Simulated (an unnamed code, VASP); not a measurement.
# Ti2CF2 (Ti2CF2 MXene monolayer) in two plane-wave programs

One calculation is typed for both programs; each brings its own data sets. How far apart do they land? The cell is taken from a series of runs on this material, whose earlier steps may have relaxed, scaled, displaced or heated it; both programs get it as it stands.

Main program and level: unnamed code; plane waves, with VASP 6.6.1 beside it; PBE with D3(BJ).

### Step 1. Set-up

The cell holds 5 atoms: 2 F, 2 Ti and 1 C. Cell: a = 3.030 Å, b = 3.030 Å, c = 22.790 Å, α = 90.0°, β = 90.0°, γ = 120.0°. Vacuum lies along c.

### Step 2. VASP: single point, PBE with D3(BJ)

With cell and atoms fixed, the geometry can't cause a difference; cores, projectors, grids and the points listed under the comparison can.

Lines of VASP's logs that name or quote its potential files are left out.

Contents of INCAR:

```
SYSTEM = Ti2CF2
PREC = Accurate
ENCUT = 520
EDIFF = 1E-06
NELM = 120
ISMEAR = -1
SIGMA = 0.02585
LREAL = .FALSE.
ALGO = Normal
GGA = PE
IVDW = 12
NBANDS = 27
LASPH = .TRUE.
LORBIT = 11
LWAVE = .FALSE.
LCHARG = .FALSE.
ISIF = 2
LDIPOL = .TRUE.
IDIPOL = 3
DIPOL = 0.5 0.5 0.5
LVHAR = .TRUE.
GGA_COMPAT = .FALSE.
NELMDL = -8
KPAR = 2
```

Contents of POSCAR:

```
Ti2CF2
1.0
    3.0297961317      0.0000000000      0.0000000000
   -1.5148980659      2.6238804184      0.0000000000
    0.0000000000      0.0000000000     22.7895898258
F Ti C
2 2 1
Direct
    0.3333333333      0.6666666667      0.3949171560
    0.6666666667      0.3333333333      0.6050828440
    0.6666666667      0.3333333333      0.4500092354
    0.3333333333      0.6666666667      0.5499907646
    0.0000000000      0.0000000000      0.5000000000
```

Contents of KPOINTS:

```
Automatic mesh
0
Gamma
18 18 1
0 0 0
```

Potentials, in the order of the species: F, Ti_sv and C (PBE family, release 64).

On the command line:

```
> mpirun -np 2 vasp_std
```

Numbers of over 12 decimals in the logs are rounded to 6 here.

What it wrote:

```text
[banner, memory and clock lines left out]
running    2 mpi-ranks, on    1 nodes
 distrk:  each k-point on    1 cores,    2 groups
 distr:  one band on    1 cores,    1 groups

 POSCAR found type information on POSCAR F TiC
 POSCAR found :  3 types and       5 ions
 LDA part: xc-table for (Slater+PW92), standard interpolation
 POSCAR, INCAR and KPOINTS ok, starting setup
 FFT: planning ... GRIDC
 FFT: planning ... GRID_SOFT
 FFT: planning ... GRID
 WAVECAR not read
 entering main loop
       N       E                     dE             d eps       ncg     rms          rms(c)
DAV:   1     0.520154439767E+03    0.52015E+03   -0.22176E+04  2294   0.145E+03
DAV:   2     0.297398561878E+02   -0.49041E+03   -0.47950E+03  2370   0.443E+02
DAV:   3    -0.432821228302E+02   -0.73022E+02   -0.72498E+02  2893   0.166E+02
DAV:   4    -0.496659776661E+02   -0.63839E+01   -0.63741E+01  3228   0.445E+01
DAV:   5    -0.501420714988E+02   -0.47609E+00   -0.47604E+00  2914   0.884E+00
DAV:   6    -0.501551499073E+02   -0.13078E-01   -0.13078E-01  3132   0.182E+00
DAV:   7    -0.501557534361E+02   -0.60353E-03   -0.60353E-03  2911   0.263E-01
DAV:   8    -0.501557607358E+02   -0.72997E-05   -0.72997E-05  3092   0.405E-02    0.245E+01
DAV:   9    -0.397459803936E+02    0.10410E+02   -0.79737E+01  2599   0.692E+01    0.713E+00
DAV:  10    -0.395739740179E+02    0.17201E+00   -0.53048E+00  2521   0.195E+01    0.448E+00
DAV:  11    -0.395312908975E+02    0.42683E-01   -0.43656E-01  2797   0.451E+00    0.722E-01
DAV:  12    -0.395265516313E+02    0.47393E-02   -0.46985E-02  2841   0.155E+00    0.507E-01
DAV:  13    -0.395213447372E+02    0.52069E-02   -0.99227E-03  2416   0.868E-01    0.149E-01
DAV:  14    -0.395195870496E+02    0.17577E-02   -0.15427E-03  2871   0.254E-01    0.700E-02
[...]
DAV:  18    -0.395197851925E+02   -0.26205E-03   -0.64616E-05  2335   0.488E-02    0.110E-02
DAV:  19    -0.395199323915E+02   -0.14720E-03   -0.11302E-05  2086   0.192E-02    0.365E-03
DAV:  20    -0.395201284685E+02   -0.19608E-03   -0.96211E-06  1905   0.142E-02    0.341E-03
DAV:  21    -0.395201736587E+02   -0.45190E-04   -0.29280E-06  1987   0.102E-02    0.146E-03
DAV:  22    -0.395201898299E+02   -0.16171E-04   -0.61134E-07  1496   0.445E-03    0.521E-04
DAV:  23    -0.395201968340E+02   -0.70042E-05   -0.35713E-07  1394   0.301E-03    0.762E-04
DAV:  24    -0.395201980884E+02   -0.12544E-05   -0.87722E-08  1148   0.204E-03    0.199E-04
DAV:  25    -0.395201987702E+02   -0.68171E-06   -0.53711E-08  1117   0.111E-03
   1 F= -.40622148E+02 E0= -.40620210E+02  d E =-.387565E-02
```

OUTCAR, selected parts (step 2):

```text
ion  position               nearest neighbor table
   1  0.333  0.667  0.395-   3 2.15   3 2.15   3 2.15
   2  0.667  0.333  0.605-   4 2.15   4 2.15   4 2.15
   3  0.667  0.333  0.450-   5 2.09   5 2.09   5 2.09   1 2.15   1 2.15   1 2.15   4 2.87   4 2.87
                             4 2.87
   4  0.333  0.667  0.550-   5 2.09   5 2.09   5 2.09   2 2.15   2 2.15   2 2.15   3 2.87   3 2.87
                             3 2.87
   5  0.000  0.000  0.500-   3 2.09   4 2.09   3 2.09   4 2.09   3 2.09   4 2.09

  LATTYP: Found a hexagonal cell.
 ALAT       =     3.0297961317
 C/A-ratio  =     7.5218228670

 Subroutine GETGRP returns: Found 12 space group operations
 (whereof 12 operations were pure point group operations)

The static configuration has the point symmetry D_3d.

 Found     37 irreducible k-points:

   k-points           NKPTS =     37   k-points in BZ     NKDIM =     37   number of bands    NBANDS=     27

   dimension x,y,z NGX =    24 NGY =   24 NGZ =  180
   dimension x,y,z NGXF=    48 NGYF=   48 NGZF=  360

   ENCUT  =  520.0 eV  38.22 Ry    6.18 a.u.   5.63  5.63 42.37*2*pi/ulx,y,z

   NELECT =      42.0000    total number of electrons

 k-points in reciprocal lattice and weights: Automatic mesh
   0.00000000  0.00000000  0.00000000       0.003
   0.05555556  0.00000000  0.00000000       0.019
   0.11111111  0.00000000  0.00000000       0.019
   0.16666667  0.00000000  0.00000000       0.019
   0.22222222  0.00000000  0.00000000       0.019
   0.27777778 -0.00000000  0.00000000       0.019
   0.33333333 -0.00000000  0.00000000       0.019
   0.38888889 -0.00000000  0.00000000       0.019
   0.44444444  0.00000000  0.00000000       0.019
[...]
0.33333333  0.27777778  0.00000000       0.037
   0.33333333  0.33333333  0.00000000       0.006

 dipolmoment           0.000000      0.000000     -0.000000 electrons x Angstroem

 average (electrostatic) potential at core
       1 -82.5713       2 -82.5713       3 -82.6880       4 -82.6880       5 -55.4218

 E-fermi :  -1.0899

 k-point     1 :       0.0000    0.0000    0.0000
  band No.  band energies     occupation
    ...
     18      -4.9639      2.00000
     19      -3.7407      2.00000
     20      -3.7407      2.00000
     21      -1.1275      1.62137
     22      -1.1275      1.62137
     23      -0.8995      0.00127
     24       0.4940      0.00000
     25       0.4940      0.00000
     26       0.5852      0.00000
     27       0.5853      0.00000

 k-point     2 :       0.0556    0.0000    0.0000
  band No.  band energies     occupation
    ...
     18      -4.9402      2.00000
     19      -3.8596      2.00000
     20      -3.7658      2.00000
     21      -1.1838      1.94849
     22      -1.0713      0.65617
     23      -0.8660      0.00035
     24       0.4581      0.00000
     25       0.4973      0.00000
     26       0.5706      0.00000
     27       0.6254      0.00000

 k-point     3 :       0.1111    0.0000    0.0000
  band No.  band energies     occupation
    ...
     17      -7.3612      2.00000
     18      -4.8863      2.00000
     19      -4.1651      2.00000
     20      -3.8294      2.00000
     21      -1.3703      1.99996
     22      -0.9122      0.00207
     23      -0.7416      0.00000
     24       0.4021      0.00000
     25       0.5262      0.00000
     26       0.5345      0.00000
    ...

 Edisp (eV)   -1.10195

  Total       0.08788     0.08788    -0.00882    -0.00000    -0.00000     0.00000
  in kB       0.77712     0.77712    -0.07798    -0.00000    -0.00000     0.00000
  external pressure =        0.49 kB  Pullay stress =        0.00 kB

  energy-cutoff  :      520.00
  volume of cell :      181.17
      direct lattice vectors                 reciprocal lattice vectors
     3.029796132  0.000000000  0.000000000     0.330055210  0.190557465  0.000000000
    -1.514898066  2.623880418  0.000000000     0.000000000  0.381114929  0.000000000
     0.000000000  0.000000000 22.789589826     0.000000000  0.000000000  0.043879684

 POSITION                                       TOTAL-FORCE (eV/Angst)
 -----------------------------------------------------------------------------------
     -0.00000      1.74925      9.00000        -0.000000      0.000000     -0.042871
      1.51490      0.87463     13.78959         0.000000      0.000000      0.042871
      1.51490      0.87463     10.25553         0.000000      0.000000      0.045827
     -0.00000      1.74925     12.53406        -0.000000      0.000000     -0.045827
      0.00000      0.00000     11.39479         0.000000      0.000000      0.000000
 -----------------------------------------------------------------------------------
    total drift:                                0.000000     -0.000000     -0.000000

  FREE ENERGIE OF THE ION-ELECTRON SYSTEM (eV)
  ---------------------------------------------------
  free  energy   TOTEN  =       -40.6221479513 eV

  energy  without entropy=      -40.6182722998  energy(sigma->0) =      -40.62021013

 vacuum level on the upper side and lower side of the slab         3.749         3.749

 total charge
# of ion       s       p       d       tot
------------------------------------------
    1        1.738   4.351   0.000   6.088
    2        1.738   4.351   0.000   6.088
    3        2.184   6.198   1.975  10.357
    4        2.184   6.198   1.975  10.357
    5        0.893   1.595   0.000   2.488
--------------------------------------------------
tot          8.737  22.693   3.950  35.380

[... 3 further parts left out ...]
```

### Step 3. The unnamed code: single point, PBE with D3(BJ)

The unnamed code runs on its default PAW (the set named soft_2) files.

The same cell, functional, mesh and smearing now go to the unnamed code, which takes its cutoff from its data sets.

Contents of input.yaml:

```yaml
crystal:
  lattice:
    - [3.0297961317, 0.0, 0.0]
    - [-1.5148980659, 2.6238804184, 0.0]
    - [0.0, 0.0, 22.7895898258]
  atoms:
    - { symbol: F, position: [0.3333333333, 0.6666666667, 0.394917156] }
    - { symbol: Ti, position: [0.6666666667, 0.3333333333, 0.4500092354] }
    - { symbol: C, position: [0.0, 0.0, 0.5] }
    - { symbol: Ti, position: [0.3333333333, 0.6666666667, 0.5499907646] }
    - { symbol: F, position: [0.6666666667, 0.3333333333, 0.605082844] }
kpoints:
  mp_grid: { grid: [18, 18, 1] }
  band_path:
    path: [[0, 0, 0], [0.5, 0, 0], [0.33333333, 0.33333333, 0], [0, 0, 0]]
    npoints: 16
hamiltonian:
  xc: pbe
  dispersion: d3bj
scf:
  occupations: { method: fermi_dirac, width: 0.02585 }
  convergence: { dr2_threshold: 1.0e-10 }
efield:
  axis: 3
  dipole_correction: true
  ramp_position: 0.97
  ramp_width: 0.06
  amplitude: 0
output:
  dos: { projected: true, e_range: [-6, 5] }
  bader: true
  write_potential: true
  write_density: true
  volumetric_format: npy
  elf: true
```

On the command line:

```
> dft run input.yaml --threads 2 --pin off --max-ram 3072MiB --backend cpu --events-out ev --progress --plain --runs-dir out
```

What it wrote:

```text
Engine: dft, x86_64-unknown-linux-gnu
Pseudopotentials: kind: paw
Pseudopotential: F, paw, valence charge 7, recommended cutoff 420 eV (normal), F.paw
Pseudopotential: Ti, paw, valence charge 12, recommended cutoff 420 eV (normal), Ti.paw
Pseudopotential: C, paw, valence charge 4, recommended cutoff 420 eV (normal), C.paw
Functional definition: PBE
  parameter kappa = 0.804
  parameter beta = 0.066725
  exchange = pbe_x(kappa = kappa, mu = beta*pi^2/3)
  correlation = pbe_c(beta = beta)
Crystal: 5 atoms, lattice volume = 181.173 Å³
Basis set: ecut = 420 eV, 3497 PW (Γ)
Bands: 26, of which v1, the nominal top of the filled ones, is band 21 counted from 1 (20 counted from 0)
Symmetry: 6 space group operations
k-points: 37 of 324 (time reversal used)
Non-local potential: F, projectors of the file, l = 0: 2, l = 1: 2, l = 2: 1
Non-local potential: Ti, projectors of the file, l = 0: 3, l = 1: 2, l = 2: 3, l = 3: 1
Non-local potential: C, projectors of the file, l = 0: 2, l = 1: 2, l = 2: 1
PAW form: soft (Blöchl's): semilocal exchange-correlation on the pseudo side does not see the compensation charge
PAW one-centre angular grid: F, 110 points (default); XC on 64 Gauss nodes
PAW one-centre angular grid: Ti, 590 points (default); XC on 64 Gauss nodes
PAW one-centre angular grid: C, 110 points (default); XC on 64 Gauss nodes
Initial density: superposition of atomic densities (neutral atoms: chi_scale 0, normalization atom), corrected by the library's trained network
Initial wavefunctions: pseudopotential atomic-orbital guess
Functional: x = pbe(κ = 0.804, μ = 0.219515), c = pbe(β = 0.066725)
SCF iter   1: F=—  HF=-6873.571050 eV  |F-HF|=—  |Δ(HF+E_count)|=         —  Δρ=2.39e-3  dr2=1.48e-2  ethr=1.77e-3  p=0.000 e·Å  D=1.24e-13 V/Å  ΔV_dip=-0.00 eV  dr2_dipole=1.94e-10  V_vac-E_F(+/−)=5.08/5.08 eV  ⟨swp⟩=7.5  Hψ=4733  notcnv=0
efield: sawtooth ramp at fractional position 0.9700 (set: `efield.ramp_position`, or a place that a band, a saddle search or an elastic batch's reference lends), width 0.0600; the density the first Hamiltonian is built on has a dipole p = 0.000 e·Å; the dipole correction subtracts the counter field D = 1.24e-13 V/Å, which shifts the + side's vacuum level by -0.00 eV against the − side's; the planar-averaged density in the ramp window peaks in size at 2.1e-5 e/Å³
preconditioner: auto → LDOS  [metal: Δε(μ)=0.030 eV  Ē_g=10.349 eV  σ=0.026 eV  W_gap=0.28  n_scr=14 (ndim 8)  ℏωp=14.1 eV  f_vac=0.687  D(μ)=1.79/eV (n_scr^D=8)  β→1.0]
SCF iter   2: F=—  HF=-6873.569546 eV  |F-HF|=—  |Δ(HF+E_count)|=   1.50e-3  Δρ=1.29e-3  dr2=3.62e-3  ethr=3.51e-5  p=0.000 e·Å  D=2.72e-5 V/Å  ΔV_dip=-0.00 eV  dr2_dipole=1.80e-9  V_vac-E_F(+/−)=4.66/4.66 eV  ⟨swp⟩=3.9  Hψ=2780  notcnv=0  defer=18
SCF iter   3: F=—  HF=-6873.568242 eV  |F-HF|=—  |Δ(HF+E_count)|=   1.30e-3  Δρ=4.38e-4  dr2=2.70e-4  ethr=8.63e-6  p=0.000 e·Å  D=3.45e-6 V/Å  ΔV_dip=-0.00 eV  dr2_dipole=3.79e-10  V_vac-E_F(+/−)=4.80/4.80 eV  ⟨swp⟩=2.0  Hψ=1806  notcnv=0  defer=18
SCF iter   4: F=—  HF=-6873.568189 eV  |F-HF|=—  |Δ(HF+E_count)|=   5.30e-5  Δρ=1.45e-4  dr2=3.37e-5  ethr=6.43e-7  p=0.000 e·Å  D=1.64e-6 V/Å  ΔV_dip=-0.00 eV  dr2_dipole=1.49e-13  V_vac-E_F(+/−)=4.79/4.79 eV  ⟨swp⟩=2.2  Hψ=1699  notcnv=0  defer=18
SCF iter   5: F=—  HF=-6873.568188 eV  |F-HF|=—  |Δ(HF+E_count)|=   7.33e-7  Δρ=3.15e-5  dr2=1.34e-6  ethr=8.02e-8  p=-0.000 e·Å  D=-1.23e-7 V/Å  ΔV_dip=0.00 eV  dr2_dipole=2.14e-12  V_vac-E_F(+/−)=4.79/4.79 eV  ⟨swp⟩=3.3  Hψ=1650  notcnv=0  defer=18
SCF iter   6: F=—  HF=-6873.568229 eV  |F-HF|=—  |Δ(HF+E_count)|=   4.03e-5  Δρ=9.57e-6  dr2=8.11e-8  ethr=3.20e-9  p=-0.000 e·Å  D=-1.71e-7 V/Å  ΔV_dip=0.00 eV  dr2_dipole=7.33e-13  V_vac-E_F(+/−)=4.79/4.79 eV  ⟨swp⟩=2.3  Hψ=1615  notcnv=0  defer=18
SCF iter   7: F=—  HF=-6873.568229 eV  |F-HF|=—  |Δ(HF+E_count)|=   3.41e-7  Δρ=3.55e-6  dr2=1.66e-8  ethr=1.93e-10  p=-0.000 e·Å  D=-1.83e-8 V/Å  ΔV_dip=0.00 eV  dr2_dipole=4.79e-14  V_vac-E_F(+/−)=4.79/4.79 eV  ⟨swp⟩=3.4  Hψ=2069  notcnv=0  defer=18
SCF iter   8: F=—  HF=-6873.568229 eV  |F-HF|=—  |Δ(HF+E_count)|=   5.94e-8  Δρ=8.85e-7  dr2=9.22e-10  ethr=3.96e-11  p=-0.000 e·Å  D=-2.15e-8 V/Å  ΔV_dip=0.00 eV  dr2_dipole=7.73e-14  V_vac-E_F(+/−)=4.79/4.79 eV  ⟨swp⟩=2.0  Hψ=1372  notcnv=0  defer=18
SCF iter   9: F=-6873.568229 eV  HF=-6873.568229 eV  |F-HF|=1.21e-10  |Δ(HF+E_count)|=   6.59e-9  Δρ=1.46e-7  dr2=2.08e-11  ethr=1.00e-12  p=0.000 e·Å  D=2.16e-9 V/Å  ΔV_dip=-0.00 eV  dr2_dipole=1.92e-16  V_vac-E_F(+/−)=4.79/4.79 eV  ⟨swp⟩=7.0  Hψ=3046  notcnv=0
SCF 1 converged in 9 iterations: F = -6873.568229 eV  dr2 = 2.08e-11
  greatest PAW one-centre occupation: 0.999 electrons in one spin orbital (limit 2), on the Ti atom at site 3 (counted from 0), in its partial waves of l = 0
NSCF: frozen V_eff on 49 k-points
efield: sawtooth ramp at fractional position 0.9700 (kept from the solve that this one continues, or follows in the run), width 0.0600; the density the first Hamiltonian is built on has a dipole p = 0.000 e·Å; the dipole correction subtracts the counter field D = 2.16e-9 V/Å, which shifts the + side's vacuum level by -0.00 eV against the − side's; the planar-averaged density in the ramp window peaks in size at 2.2e-6 e/Å³
WARN: The output density's exchange-correlation potential varies sharply where the density is thin. Do not read a vacuum level from v_tot or v_xc, or from such a field of the output density. On a cell that repeats whose density bears no net charge and no dipole along the vacuum's axis use v_es (v_loc + v_h of the components); under efield.dipole_correction with no amplitude use v_es + v_field, which holds any externa [...]
SCF converged after 9 iterations
Free energy (F): -6873.568229 eV
Harris-Foulkes:  -6873.568229 eV  (|F-HF|=1.21e-10)
Internal energy: -6873.564376 eV  (E = F + TS)
E sigma→0 (E₀):  -6873.566303 eV
Entropy (-TS):   -0.003853 eV (-0.771 meV/atom)
Fermi energy:    0.301218 eV
Dipole field:    D = -0.000000 V/Å  (p = -0.000000 e·Å, saw-weighted, corrected)
Work function:   Φ+ = 4.7855 eV   Φ− = 4.7855 eV
Levels:          The Fermi level and band energies are counted from a zero that moves with the ramp; work functions are not
--- Per-component energies (eV) ---
  E_band       = -852.469974
  E_kinetic    = 1052.095095
  E_local      = -44941.722246  (includes V_loc(G=0)·N_el)
  E_nonlocal   = 187.110714
  E_hartree    = 21920.491546
  E_xc         = -405.910545
  E_vxc        = -512.516247  (∫ρ·V_xc dr)
  E_paw        = -2594.105688  (= ΣΔE_a)
  E_vpaw       = -478.424824  (= ΣTr[D̂ρ^β])
  E_aug_tail   = 0.004318  (compensation charges beyond the density's cutoff)
  E_efield     = 0.000000  (sawtooth field / dipole correction)
  E_vefield    = 0.000000  (∫n·V_field dr)
  E_ewald      = 17909.574478
  E_disp       = -1.102048  (pairwise vdW)
  E_smearing   = -0.003853  (= −TS)
  E_closure    = -0.000000  (closes the sum)
  Σ components = -6873.568229   (vs F -6873.568229, Δ=0.00e0)
--- Band table (eV; the first three rows and the last of 37) ---
  k-point 0: bands = [... 17 lower, -3.5842, -2.3585, -2.3585, 0.2647, 0.2647, 0.4911, 1.8904, 1.8904, ... 1 higher]
  k-point 1: bands = [... 17 lower, -3.5609, -2.4770, -2.3834, 0.2079, 0.3208, 0.5247, 1.8539, 1.8933, ... 1 higher]
  k-point 2: bands = [... 17 lower, -3.5074, -2.7813, -2.4465, 0.0203, 0.4800, 0.6496, 1.7972, 1.9218, ... 1 higher]
  k-point 36: bands = [... 17 lower, -4.1548, -4.1548, -3.1981, 0.7187, 1.3250, 1.3250, 2.3047, 2.3047, ... 1 higher]
--- Bader charges: 5 sites ---
  site symbol  charge [e]  shift [e]
     0      F     -0.7601     0.0002
     1     Ti      1.7212     0.0001
     2      C     -1.9221     0.0005
     3     Ti      1.7211     0.0001
     4      F     -0.7601     0.0002
  estimated error of the sums over rays = 6.7e-4 e
```

It took 26 s on 2 threads of Intel Xeon 6975P-C (Granite Rapids), shared host.

### Step 4. Comparison

Known differences besides the potentials themselves: the cutoff is 420 eV in the unnamed code and 520 eV in VASP. Total energies have different zeros and are not compared.

Compared:

```csv
quantity,unnamed code,VASP,difference
"work function, lower of the two faces (eV)",4.79,4.84,-0.05
"work function, higher of the two faces (eV)",4.79,4.84,-0.05
```

Where the cell holds vacuum, a pressure given here is an average over it and none of the material.

### Step 5. What came out

| Quantity | Value |
| --- | --- |
| difference in work function, lower of the two faces (single point, PBE with D3(BJ)) | -0.053 eV |

The difference in work function, lower of the two faces is -0.053 eV (single point, PBE with D3(BJ)). How closely two codes agree says nothing of how well the functional describes the real material.

[Lines on the potential files, build, host, timing and source positions are cut from VASP's logs without a mark.]

[Logs are printed without paths, hosts, clocks, repeated set-up lines and the standing remarks that a program may print on its own settings, such as how far it seeks lower states.]

[Hosts, paths, dates, database ids (printed as entryN), source tags and the programs' standing remarks are cut or masked in the printed files.]

[VASP runs that did not converge can be left out without a line of their own.]
